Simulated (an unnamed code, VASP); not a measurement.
## SbAs (honeycomb AsSb, 1 layer) in two plane-wave programs

Aim: how closely do two programs agree when they are given the same cell, functional and k mesh? Of the first pair: The structure shown is the end of the unnamed-code relaxation below.

Program: the unnamed code. Level of theory: plane waves, with VASP 6.6.1 beside it; PBE and PBE with D3(BJ). Results are calculated unless marked as measured.

### 1. The structure

The cell holds 2 atoms: 1 Sb and 1 As. Its edges and angles: a = 3.870 Å, b = 3.870 Å, c = 18.520 Å, α = 90.0°, β = 90.0°, γ = 120.0°. Vacuum lies along c.

### 2. The unnamed code: relaxation, PBE

The unnamed code runs on its default PAW (the set named soft_2) files.

This run makes the geometry at which the two programs are then compared.

The input, input.yaml:

```yaml
crystal:
  lattice:
    - [3.86, 0.0, 0.0]
    - [-1.93, 3.3428580586, 0.0]
    - [0.0, 0.0, 18.52]
  atoms:
    - { symbol: Sb, position: [0.6666666667, 0.3333333333, 0.4589632829] }
    - { symbol: As, position: [0.3333333333, 0.6666666667, 0.5410367171] }
kpoints:
  mp_grid: { grid: [6, 6, 1] }
hamiltonian:
  xc: pbe
scf:
  occupations: { method: fermi_dirac, width: 0.05 }
  convergence: { dr2_threshold: 1.0e-08 }
efield:
  axis: 3
  dipole_correction: true
  ramp_position: 0.97
  ramp_width: 0.04
relax:
  f_tol: 0.01
  cell: { fix: [c, alpha, beta] }
output:
  write_potential: true
  write_density: true
  volumetric_format: npy
```

On the command line:

```console
> dft run input.yaml --threads 4 --pin off --max-ram 8192MiB --backend cpu --events-out ev --progress --plain --runs-dir out
```

Numbers of over 12 decimals in the logs are rounded to 6 here.

Log:

```text
Warning: relax.cell: scf.convergence.dr2_threshold = 1e-8 eV is looser than the 2e-10 eV advised for a relaxation that steers and ends on the stress (1e-10 eV for each atom of the cell: 2). What an SCF threshold leaves in a stress goes as its square root, and in the free energy as the threshold itself, and one threshold admits the most on a small cell: [figures from the program's tests cut] Set scf.convergence.dr2_threshold to 2e-10 eV or tighter. The threshold is an SCF's pass mark: one that does not reach it within its budget of iterations ends unconverged, or closes short of it on a stop that the run arms, and scf.convergence.dr2_threshold's page says what that costs each kind of run
Engine: dft, x86_64-unknown-linux-gnu
Pseudopotentials: kind: paw
Pseudopotential: Sb, paw, valence charge 15, recommended cutoff 420 eV (normal), Sb.paw
Pseudopotential: As, paw, valence charge 15, recommended cutoff 420 eV (normal), As.paw
Functional definition: PBE
  parameter kappa = 0.804
  parameter beta = 0.066725
  exchange = pbe_x(kappa = kappa, mu = beta*pi^2/3)
  correlation = pbe_c(beta = beta)
Crystal: 2 atoms, lattice volume = 238.972 Å³
Basis set: ecut = 420 eV, 4693 PW (Γ), exchange–correlation on 54×54×250 points (8 copies of the dense FFT grid, shifted against one another)
Bands: 19, of which v1, the nominal top of the filled ones, is band 15 counted from 1 (14 counted from 0)
Symmetry: 6 space group operations
Space group: P3m1 (ITA 156), of the structure as read, at distance tolerance 6.2e-5 Å
k-points: 7 of 36 (time reversal used)
Non-local potential: Sb, projectors of the file, l = 0: 2, l = 1: 2, l = 2: 2, l = 3: 2
Non-local potential: As, projectors of the file, l = 0: 2, l = 1: 2, l = 2: 3, l = 3: 1
PAW form: soft (Blöchl's): semilocal exchange-correlation on the pseudo side does not see the compensation charge
PAW one-centre angular grid: Sb, 590 points (default); XC on 64 Gauss nodes
PAW one-centre angular grid: As, 590 points (default); XC on 64 Gauss nodes
Initial density: superposition of atomic densities (neutral atoms: chi_scale 0, normalization atom), corrected by the library's trained network
Initial wavefunctions: pseudopotential atomic-orbital guess
Functional: x = pbe(κ = 0.804, μ = 0.219515), c = pbe(β = 0.066725)
SCF iter   1: F=—  HF=-11340.522496 eV  |F-HF|=—  |Δ(HF+E_count)|=         —  Δρ=1.47e-3  dr2=4.52e-2  ethr=1.77e-3  p=-0.046 e·Å  D=-3.50e-2 V/Å  ΔV_dip=0.65 eV  dr2_dipole=1.09e-2  V_vac-E_F(+/−)=4.79/4.14 eV  ⟨swp⟩=7.3  Hψ=782  notcnv=0
efield: sawtooth ramp at fractional position 0.9700 (set: `efield.ramp_position`, or a place that a band, a saddle search or an elastic batch's reference lends), width 0.0400; the density the first Hamiltonian is built on has a dipole p = -0.046 e·Å; the dipole correction subtracts the counter field D = -3.50e-2 V/Å, which shifts the + side's vacuum level by +0.65 eV against the − side's; the planar-averaged density in the ramp window peaks in size at 5.7e-6 e/Å³
preconditioner: auto → Resta (q_TF=auto, 1.931 Å⁻¹)  ε∞=1.8  [insulator: Δε(μ)=1.442 eV  Ē_g=8.522 eV  σ=0.050 eV  W_gap=1.00  n_scr=28 (ndim 8)  ℏωp=7.6 eV  f_vac=0.706  D(μ)=0.00/eV (n_scr^D=0)  ε∞_Penn≈1.8  vacuum switching on, ρ_ref=5.3e-3 e/Å³]
SCF iter   2: F=—  HF=-11340.533538 eV  |F-HF|=—  |Δ(HF+E_count)|=   1.10e-2  Δρ=2.44e-3  dr2=1.18e-1  ethr=1.51e-4  p=0.001 e·Å  D=7.28e-4 V/Å  ΔV_dip=-0.01 eV  dr2_dipole=2.50e-2  V_vac-E_F(+/−)=4.45/4.46 eV  ⟨swp⟩=3.4  Hψ=264  notcnv=0
SCF iter   3: F=—  HF=-11340.517869 eV  |F-HF|=—  |Δ(HF+E_count)|=   1.57e-2  Δρ=3.82e-4  dr2=6.23e-4  ethr=1.51e-4  p=-0.028 e·Å  D=-2.11e-2 V/Å  ΔV_dip=0.39 eV  dr2_dipole=4.37e-5  V_vac-E_F(+/−)=4.62/4.22 eV  ⟨swp⟩=3.1  Hψ=184  notcnv=0
SCF iter   4: F=—  HF=-11340.518498 eV  |F-HF|=—  |Δ(HF+E_count)|=   6.30e-4  Δρ=2.80e-4  dr2=2.08e-4  ethr=2.08e-6  p=-0.025 e·Å  D=-1.93e-2 V/Å  ΔV_dip=0.36 eV  dr2_dipole=9.21e-6  V_vac-E_F(+/−)=4.56/4.21 eV  ⟨swp⟩=2.6  Hψ=277  notcnv=0
SCF iter   5: F=—  HF=-11340.518340 eV  |F-HF|=—  |Δ(HF+E_count)|=   1.58e-4  Δρ=1.11e-4  dr2=4.21e-5  ethr=6.93e-7  p=-0.025 e·Å  D=-1.91e-2 V/Å  ΔV_dip=0.35 eV  dr2_dipole=2.49e-6  V_vac-E_F(+/−)=4.56/4.21 eV  ⟨swp⟩=2.0  Hψ=258  notcnv=0
SCF iter   6: F=—  HF=-11340.518340 eV  |F-HF|=—  |Δ(HF+E_count)|=   7.06e-7  Δρ=9.88e-5  dr2=3.73e-5  ethr=1.40e-7  p=-0.025 e·Å  D=-1.89e-2 V/Å  ΔV_dip=0.35 eV  dr2_dipole=1.36e-6  V_vac-E_F(+/−)=4.56/4.21 eV  ⟨swp⟩=2.0  Hψ=254  notcnv=0
[...]
SCF iter   5: F=—  HF=-11340.519440 eV  |F-HF|=—  |Δ(HF+E_count)|=   1.06e-5  Δρ=1.56e-5  dr2=5.38e-7  ethr=7.47e-8  p=-0.025 e·Å  D=-1.87e-2 V/Å  ΔV_dip=0.35 eV  dr2_dipole=1.31e-8  V_vac-E_F(+/−)=4.61/4.26 eV  ⟨swp⟩=2.4  Hψ=171  notcnv=0
SCF iter   6: F=—  HF=-11340.519429 eV  |F-HF|=—  |Δ(HF+E_count)|=   1.15e-5  Δρ=4.13e-6  dr2=4.41e-8  ethr=1.79e-9  p=-0.025 e·Å  D=-1.87e-2 V/Å  ΔV_dip=0.35 eV  dr2_dipole=8.40e-10  V_vac-E_F(+/−)=4.61/4.26 eV  ⟨swp⟩=2.0  Hψ=238  notcnv=0
SCF iter   7: F=-11340.519429 eV  HF=-11340.519429 eV  |F-HF|=3.20e-9  |Δ(HF+E_count)|=   1.36e-8  Δρ=1.22e-6  dr2=3.55e-9  ethr=3.33e-11  p=-0.025 e·Å  D=-1.86e-2 V/Å  ΔV_dip=0.35 eV  dr2_dipole=7.94e-12  V_vac-E_F(+/−)=4.61/4.26 eV  ⟨swp⟩=8.9  Hψ=848  notcnv=0
SCF 3 converged in 7 iterations: F = -11340.519429 eV  dr2 = 3.55e-9
relax step   3: F+E_penalty+E_count = -11340.51942876 eV  Δ(F+E_penalty+E_count) = -1.110e-3 eV  max|allowed force component| = 9.496e-3 eV/Å  Δτ_max = 0.0077 Å  P = +0.026 GPa  Ω = 240.151 Å³  energy of the carried Pulay correction = -4.794e-5 eV  fix = [c, alpha, beta]  reactions: c +0.009 GPa  (7 SCF iters, accepted)
Initial wavefunctions: pseudopotential atomic-orbital guess (no wavefunctions were taken with the density)
iter 1 solved again at ethr=8.26e-7 eV; its pass at ethr=3.10e-3 eV (dr2=2.48e-4 eV) is discarded
SCF iter   1: F=—  HF=-11340.519472 eV  |F-HF|=—  |Δ(HF+E_count)|=         —  Δρ=3.94e-6  dr2=9.40e-9  ethr=8.26e-7  p=-0.025 e·Å  D=-1.86e-2 V/Å  ΔV_dip=0.35 eV  dr2_dipole=2.20e-11  V_vac-E_F(+/−)=4.61/4.26 eV  ⟨swp⟩=3.0  Hψ=1095  notcnv=0
efield: sawtooth ramp at fractional position 0.9700 (set: `efield.ramp_position`, or a place that a band, a saddle search or an elastic batch's reference lends), width 0.0400; the density the first Hamiltonian is built on has a dipole p = -0.025 e·Å; the dipole correction subtracts the counter field D = -1.86e-2 V/Å, which shifts the + side's vacuum level by +0.35 eV against the − side's; the planar-averaged density in the ramp window peaks in size at 2.3e-7 e/Å³
eigensolver tolerance schedule: the retry pair's looser diagonalisation over-reported the residual by 26352.33 of it (diagonalisation noise at an unbounded share of the residual, at the tolerance the schedule requests for it); recorded, not acted on — ethr = c·dr2/N_el stays at c = 1.0e-1
preconditioner: auto → Resta (q_TF=auto, 1.929 Å⁻¹)  ε∞=1.8  [insulator: Δε(μ)=1.519 eV  Ē_g=8.584 eV  σ=0.050 eV  W_gap=1.00  n_scr=28 (ndim 8)  ℏωp=7.6 eV  f_vac=0.705  D(μ)=0.00/eV (n_scr^D=0)  ε∞_Penn≈1.8  vacuum switching on, ρ_ref=5.3e-3 e/Å³]
SCF iter   2: F=—  HF=-11340.519466 eV  |F-HF|=—  |Δ(HF+E_count)|=   6.10e-6  Δρ=1.72e-6  dr2=2.22e-9  ethr=3.13e-11  p=-0.025 e·Å  D=-1.86e-2 V/Å  ΔV_dip=0.35 eV  dr2_dipole=1.97e-12  V_vac-E_F(+/−)=4.61/4.26 eV  ⟨swp⟩=15.0  Hψ=1162  notcnv=0
SCF iter   3: F=-11340.519470 eV  HF=-11340.519469 eV  |F-HF|=1.20e-6  |Δ(HF+E_count)|=   2.52e-6  Δρ=8.42e-7  dr2=5.69e-10  ethr=7.38e-12  p=-0.025 e·Å  D=-1.86e-2 V/Å  ΔV_dip=0.35 eV  dr2_dipole=1.87e-11  V_vac-E_F(+/−)=4.61/4.26 eV  ⟨swp⟩=7.1  Hψ=806  notcnv=0
SCF 4 converged in 3 iterations: F = -11340.519470 eV  dr2 = 5.69e-10
relax step   4: F+E_penalty+E_count = -11340.51946976 eV  Δ(F+E_penalty+E_count) = -4.100e-5 eV  max|allowed force component| = 9.479e-3 eV/Å  Δτ_max = 0.0000 Å  P = +0.026 GPa  Ω = 240.151 Å³  fix = [c, alpha, beta]  reactions: c +0.010 GPa  stress off target by 3.40e-2 GPa on what of the cell is left free  SCF on the basis re-selected at this cell (its energy is not comparable with the rows above)  (3 SCF iters)
basis re-selected at this cell: Δ(F+E_penalty+E_count) = -4.100e-5 eV, ΔP = +0.000 GPa vs the last step (what re-selecting the basis moved, of the pressure what is left beyond the Pulay correction that the steps carried, after the strain that the cell walked since its last selection, with what the two solves' SCF thresholds leave and, on support functions, any second-order correction that the steps lacked; it is no m [...]
WARN: The output density's exchange-correlation potential varies sharply where the density is thin. Do not read a vacuum level from v_tot or v_xc, or from such a field of the output density. On a cell that repeats whose density bears no net charge and no dipole along the vacuum's axis use v_es (v_loc + v_h of the components); under efield.dipole_correction with no amplitude use v_es + v_field, which holds any externa [...]
SCF converged after 3 iterations
Free energy (F): -11340.519470 eV
Harris-Foulkes:  -11340.519469 eV  (|F-HF|=1.20e-6)
Internal energy: -11340.519470 eV  (E = F + TS)
E sigma→0 (E₀):  -11340.519470 eV
Entropy (-TS):   -0.000000 eV (-0.000 meV/atom)
Fermi energy:    -1.285090 eV
Dipole field:    D = -0.018643 V/Å  (p = -0.024742 e·Å, saw-weighted, corrected)
Work function:   Φ+ = 4.6061 eV   Φ− = 4.2609 eV
Levels:          The Fermi level and band energies are counted from a zero that moves with the ramp; work functions are not
--- Per-component energies (eV) ---
  E_band       = -740.814543
  E_kinetic    = 308.341205
  E_local      = -16843.523585  (includes V_loc(G=0)·N_el)
  E_nonlocal   = -308.584871
  E_hartree    = 8269.119690
  E_xc         = -216.686676
  E_vxc        = -173.993765  (∫ρ·V_xc dr)
  E_paw        = -6409.898053  (= ΣΔE_a)
  E_vpaw       = -261.396223  (= ΣTr[D̂ρ^β])
  E_aug_tail   = 0.000007  (compensation charges beyond the density's cutoff)
  E_efield     = 0.000231  (sawtooth field / dipole correction)
  E_vefield    = 0.104040  (∫n·V_field dr)
  E_ewald      = 3860.712583
  E_smearing   = -0.000000  (= −TS)
  E_closure    = 0.000000  (closes the sum)
  Σ components = -11340.519470   (vs F -11340.519470, Δ=0.00e0)
--- Forces (eV/Å), atoms counted from 1 ---
  atom   1  Sb     0.00000000     0.00000000    -0.00947870
  atom   2  As    -0.00000000    -0.00000000     0.00947856
  max |Σ_I F_I| component: 1.41e-7 eV/Å
--- Stress (GPa, compression-positive) ---
        0.033981      -0.000000      -0.000000
       -0.000000       0.033981       0.000000
        0.000000       0.000000       0.009521
  P = ⅓ Tr σ = 0.0258 GPa (0.258 kbar)
--- Band table (eV; the first three rows and the last of 7) ---
  k-point 0: bands = [... 11 lower, -8.6613, -2.5026, -2.0173, -2.0173, -0.2818, 1.3033, 1.3033, 2.5448]
  k-point 1: bands = [... 11 lower, -8.6691, -3.9158, -2.5807, -2.3935, 0.0993, 1.6132, 1.8029, 2.9546]
  k-point 2: bands = [... 11 lower, -9.2466, -5.2015, -3.3509, -2.7247, -0.4979, 1.5145, 2.1176, 3.7976]
  k-point 6: bands = [... 11 lower, -10.4022, -5.8151, -3.9792, -3.6313, -0.2078, 1.7699, 2.4403, 5.3844]
--- Relaxed structure (3 steps of the walk, 2 accepted, 1 SCFs on fresh bases) ---
  F+E_penalty+E_count = -11340.51946976 eV   max|allowed force component| = 9.479e-3 eV/Å   (the final SCF, on the basis selected at the relaxed cell)
  cell:  # Å, volume = 240.1513 Å³
    - [3.869516, 0, 0]
    - [-1.934758, 3.351099, 0]
    - [0, 0, 18.52]
  atoms:
    - { symbol: Sb, position: [0.666667, 0.333333, 0.459382] }
    - { symbol: As, position: [0.333333, 0.666667, 0.540618] }
```

The job ended after 13 s (4 threads of Intel Xeon at 2.70GHz, shared host; peak memory 0.52 GiB).

### 3. VASP: single point, PBE, cell relaxed in part

The same cell, functional, mesh and smearing now go to VASP, with its own data sets.

Lines of VASP's logs that name or quote its potential files are left out.

The input, INCAR:

```
SYSTEM = SbAs
PREC = Accurate
ENCUT = 500
EDIFF = 1E-06
NELM = 120
ISMEAR = -1
SIGMA = 0.05
LREAL = .FALSE.
ALGO = Normal
GGA = PE
NBANDS = 11
LORBIT = 11
LWAVE = .FALSE.
LCHARG = .FALSE.
ISIF = 2
LDIPOL = .TRUE.
IDIPOL = 3
DIPOL = 0.5 0.5 0.5
LVHAR = .TRUE.
LASPH = .TRUE.
GGA_COMPAT = .FALSE.
EFERMI = MIDGAP
NELMDL = -8
KPAR = 2
```

The input, POSCAR:

```
SbAs
1.0
    3.8695162903      0.0000000000      0.0000000000
   -1.9347581451      3.3510994077      0.0000000000
    0.0000000000      0.0000000000     18.5200000000
Sb As
1 1
Direct
    0.6666666667      0.3333333333      0.4593816044
    0.3333333333      0.6666666667      0.5406183956
```

The input, KPOINTS:

```
Automatic mesh
0
Gamma
6 6 1
0 0 0
```

PAW data sets: Sb and As (PBE family, release 64).

On the command line:

```console
> mpirun -np 2 vasp_std
```

Log:

```text
[banner, memory and clock lines left out]
running    2 mpi-ranks, on    1 nodes
 distrk:  each k-point on    1 cores,    2 groups
 distr:  one band on    1 cores,    1 groups

 POSCAR found type information on POSCAR SbAs
 POSCAR found :  2 types and       2 ions
 LDA part: xc-table for (Slater+PW92), standard interpolation
 POSCAR, INCAR and KPOINTS ok, starting setup
 FFT: planning ... GRIDC
 FFT: planning ... GRID_SOFT
 FFT: planning ... GRID
 WAVECAR not read
 entering main loop
       N       E                     dE             d eps       ncg     rms          rms(c)
DAV:   1     0.520965775180E+02    0.52097E+02   -0.27513E+03   154   0.575E+02
DAV:   2    -0.439038957071E+01   -0.56487E+02   -0.52865E+02   247   0.937E+01
DAV:   3    -0.872491901841E+01   -0.43345E+01   -0.43135E+01   214   0.349E+01
DAV:   4    -0.881356507543E+01   -0.88646E-01   -0.88624E-01   189   0.563E+00
DAV:   5    -0.881497739047E+01   -0.14123E-02   -0.14123E-02   202   0.723E-01
DAV:   6    -0.881500411578E+01   -0.26725E-04   -0.26726E-04   207   0.854E-02
DAV:   7    -0.881500462783E+01   -0.51206E-06   -0.51171E-06   205   0.101E-02
DAV:   8    -0.881500464294E+01   -0.15108E-07   -0.15299E-07   170   0.123E-03    0.322E+00
DAV:   9    -0.871736780220E+01    0.97637E-01   -0.75450E-01   172   0.280E+00    0.201E+00
DAV:  10    -0.870138905739E+01    0.15979E-01   -0.15985E-01   160   0.179E+00    0.738E-01
DAV:  11    -0.869702066724E+01    0.43684E-02   -0.25338E-02   181   0.810E-01    0.125E-01
DAV:  12    -0.869693943849E+01    0.81229E-04   -0.19878E-03   219   0.237E-01    0.761E-02
DAV:  13    -0.869680682828E+01    0.13261E-03   -0.11219E-03   181   0.151E-01    0.290E-02
DAV:  14    -0.869678993184E+01    0.16896E-04   -0.11421E-04   181   0.516E-02    0.175E-02
DAV:  15    -0.869680078421E+01   -0.10852E-04   -0.80851E-05   186   0.380E-02    0.103E-02
DAV:  16    -0.869683802950E+01   -0.37245E-04   -0.16961E-05   193   0.161E-02    0.714E-03
DAV:  17    -0.869693958147E+01   -0.10155E-03   -0.29114E-05   163   0.187E-02    0.371E-03
DAV:  18    -0.869694449033E+01   -0.49089E-05   -0.10489E-06   220   0.391E-03    0.199E-03
DAV:  19    -0.869695940839E+01   -0.14918E-04   -0.15466E-06   179   0.474E-03    0.141E-03
DAV:  20    -0.869696858303E+01   -0.91746E-05   -0.31106E-07   193   0.196E-03    0.603E-04
DAV:  21    -0.869697048719E+01   -0.19042E-05   -0.37720E-07   190   0.156E-03    0.513E-04
DAV:  22    -0.869697920224E+01   -0.87151E-05   -0.36778E-07   175   0.156E-03    0.279E-04
DAV:  23    -0.869698014276E+01   -0.94051E-06   -0.22328E-08   164   0.431E-04
   1 F= -.86969801E+01 E0= -.86969801E+01  d E =-.753550E-07
```

Hardware: 2 MPI ranks of Intel Xeon Platinum 8559C (Emerald Rapids), shared host.

OUTCAR, selected parts (step 3):

```text
ion  position               nearest neighbor table
   1  0.667  0.333  0.459-   2 2.69   2 2.69   2 2.69
   2  0.333  0.667  0.541-   1 2.69   1 2.69   1 2.69

  LATTYP: Found a hexagonal cell.
 ALAT       =     3.8695162903
 C/A-ratio  =     4.7861279319

 Subroutine GETGRP returns: Found  6 space group operations
 (whereof  6 operations were pure point group operations)

The static configuration has the point symmetry C_3v.

 Found      7 irreducible k-points:

   k-points           NKPTS =      7   k-points in BZ     NKDIM =      7   number of bands    NBANDS=     11

   dimension x,y,z NGX =    28 NGY =   28 NGZ =  140
   dimension x,y,z NGXF=    56 NGYF=   56 NGZF=  280

   ENCUT  =  500.0 eV  36.75 Ry    6.06 a.u.   7.06  7.06 33.77*2*pi/ulx,y,z

   NELECT =      10.0000    total number of electrons

 k-points in reciprocal lattice and weights: Automatic mesh
   0.00000000  0.00000000  0.00000000       0.028
   0.16666667 -0.00000000  0.00000000       0.167
   0.33333333 -0.00000000  0.00000000       0.167
   0.50000000  0.00000000  0.00000000       0.083
   0.16666667  0.16666667  0.00000000       0.167
   0.33333333  0.16666667  0.00000000       0.333
   0.33333333  0.33333333  0.00000000       0.056

 dipolmoment           0.000000      0.000000      0.023933 electrons x Angstroem

 average (electrostatic) potential at core
       1 -95.0857       2 -56.9431

 E-fermi :  -2.1422

 k-point     1 :       0.0000    0.0000    0.0000
  band No.  band energies     occupation
      1     -15.1481      2.00000
      2      -9.4757      2.00000
      3      -3.3271      2.00000
      4      -2.8770      2.00000
      5      -2.8770      2.00000
      6      -1.1632      0.00000
      7       0.4548      0.00000
      8       0.4548      0.00000
      9       1.7275      0.00000
     10       2.1052      0.00000
    ...

 k-point     2 :       0.1667   -0.0000    0.0000
  band No.  band energies     occupation
      1     -14.8331      2.00000
      2      -9.4882      2.00000
      3      -4.7822      2.00000
      4      -3.4416      2.00000
      5      -3.2154      2.00000
      6      -0.7563      0.00000
      7       0.7607      0.00000
      8       0.9611      0.00000
      9       2.1326      0.00000
     10       2.4679      0.00000
    ...

 k-point     3 :       0.3333   -0.0000    0.0000
  band No.  band energies     occupation
      1     -13.9618      2.00000
      2     -10.0890      2.00000
      3      -6.0486      2.00000
      4      -4.2129      2.00000
      5      -3.5445      2.00000
      6      -1.3523      0.00000
      7       0.6622      0.00000
      8       1.2837      0.00000
      9       2.9721      0.00000
     10       3.2911      0.00000
    ...

  Total        0.0922538      0.0922538      0.1359263      0.0000000      0.0000000      0.0000000
  in kB        0.6154745      0.6154745      0.9068367      0.0000000      0.0000000      0.0000000
  external PRESSURE =       0.7125952 kB  Pullay stress =       0.0000000 kB

  energy-cutoff  :      500.00
  volume of cell :      240.15
      direct lattice vectors                 reciprocal lattice vectors
     3.869516290  0.000000000  0.000000000     0.258430234  0.149204765  0.000000000
    -1.934758145  3.351099408  0.000000000     0.000000000  0.298409530  0.000000000
     0.000000000  0.000000000 18.520000000     0.000000000  0.000000000  0.053995680

 POSITION                                       TOTAL-FORCE (eV/Angst)
 -----------------------------------------------------------------------------------
      1.93476      1.11703      8.50775         0.000000     -0.000000     -0.091215
     -0.00000      2.23407     10.01225        -0.000000      0.000000      0.091215
 -----------------------------------------------------------------------------------
    total drift:                               -0.000000      0.000000      0.000140

  FREE ENERGIE OF THE ION-ELECTRON SYSTEM (eV)
  ---------------------------------------------------
  free  energy   TOTEN  =        -8.6969801428 eV

  energy  without entropy=       -8.6969800674  energy(sigma->0) =       -8.69698011

 vacuum level on the upper side and lower side of the slab         2.489         2.155

 total charge
# of ion       s       p       d       tot
------------------------------------------
    1        1.208   1.153   0.035   2.396
    2        1.294   1.384   0.030   2.708
--------------------------------------------------
tot          2.502   2.537   0.065   5.103

[... 3 further parts left out ...]
```

[end of part 1 of 2]

[Lines on the potential files, build, host, timing and source positions are cut from VASP's logs without a mark.]

[Logs are printed without paths, hosts, clocks, repeated set-up lines and the standing remarks that a program may print on its own settings, such as how far it seeks lower states.]

[Hosts, paths, dates, database ids (printed as entryN), source tags and the programs' standing remarks are cut or masked in the printed files.]

[VASP runs that did not converge can be left out without a line of their own.]
